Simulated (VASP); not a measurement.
These are PBE GGA, VASP's PBE PAW potentials (set 64) (plane waves; VASP) values and carry that method's errors.

VASP input:

KPOINTS:
```
Automatic mesh
0
Gamma
7 7 7
0 0 0
```

### INCAR
```
NELM=100   ! most electronic steps
GGA=PE
EDIFF=1E-6   ! SCF stop (eV)
ALGO=Normal   ! blocked Davidson
LMAXMIX=6   ! l cut-off of mixed one-centre charges
LREAL=.FALSE.   ! projection in real space or not
ENCUT=400
SIGMA=0.05
LCHARG=.FALSE.
NBANDS=26
SYSTEM=HgS
ISMEAR=0
PREC=Accurate
ISIF=2   ! forces and stress, cell fixed
LASPH=.TRUE.
LWAVE=.FALSE.
```

File POSCAR:
```
HgS
5.850
  0.0000000000   0.5000000000   0.5000000000
  0.5000000000   0.0000000000   0.5000000000
  0.5000000000   0.5000000000   0.0000000000
Hg S
1 1
Cart
  0.0000000000   0.0000000000   0.0000000000
  0.2500000000   0.2500000000   0.2500000000
```

POTCAR, in this order: Hg S (PBE.64 set). Program: vasp_std.

Output of the run:

**OSZICAR**
```
       N       E                     dE             d eps       ncg     rms          rms(c)
DAV:   1     0.108218839267E+03    0.10822E+03   -0.69549E+03  1096   0.507E+02
DAV:   2    -0.775091643561E+00   -0.10899E+03   -0.97148E+02  1276   0.161E+02
DAV:   3    -0.493234442363E+01   -0.41573E+01   -0.41277E+01  1246   0.328E+01
DAV:   4    -0.495007337748E+01   -0.17729E-01   -0.17726E-01  1254   0.222E+00
DAV:   5    -0.495018858507E+01   -0.11521E-03   -0.11521E-03  1226   0.167E-01    0.111E+01
DAV:   6    -0.451195953657E+01    0.43823E+00   -0.30459E-01  1344   0.754E+00    0.852E+00
DAV:   7    -0.450052405928E+01    0.11435E-01   -0.12150E-01  1214   0.161E+00    0.365E+00
DAV:   8    -0.449863642160E+01    0.18876E-02   -0.13097E-02  1232   0.958E-01    0.244E-01
DAV:   9    -0.449849919083E+01    0.13723E-03   -0.10943E-03  1240   0.357E-01    0.779E-02
DAV:  10    -0.449851997370E+01   -0.20783E-04   -0.11956E-04  1206   0.823E-02    0.638E-02
DAV:  11    -0.449855197423E+01   -0.32001E-04   -0.70225E-05  1130   0.514E-02    0.428E-02
DAV:  12    -0.449855144078E+01    0.53345E-06   -0.64308E-06  1150   0.215E-02
   1 F= -.44985514E+01 E0= -.44984390E+01  d E =-.224872E-03
```

OUTCAR:
```
------------------------ aborting loop because EDIFF is reached ----------------------------------------
  FORCE on cell =-STRESS in cart. coord.  units (eV):
  Direction    XX          YY          ZZ          XY          YZ          ZX
  --------------------------------------------------------------------------------------
  Total        1.4540456      1.4540456      1.4540456      0.0000000      0.0000000      0.0000000
  in kB       46.5458541     46.5458541     46.5458541      0.0000000      0.0000000      0.0000000
  external PRESSURE =      46.5458541 kB  Pullay stress =       0.0000000 kB
  volume of cell :       50.05
      direct lattice vectors                 reciprocal lattice vectors
     0.000000000  2.925000000  2.925000000    -0.170940171  0.170940171  0.170940171
     2.925000000  0.000000000  2.925000000     0.170940171 -0.170940171  0.170940171
     2.925000000  2.925000000  0.000000000     0.170940171  0.170940171 -0.170940171
  FREE ENERGIE OF THE ION-ELECTRON SYSTEM (eV)
  ---------------------------------------------------
  free  energy   TOTEN  =        -4.4985514408 eV

  energy  without entropy=       -4.4983265686  energy(sigma->0) =       -4.49843900
```
(Selected blocks of OUTCAR.)

The compound is HgS in the zinc blende structure, metacinnabar; cinnabar is the stable form. The cell was not relaxed at this level. The run is one of a series of settings (NBANDS = 26 against the base run), some of them coarse on purpose.
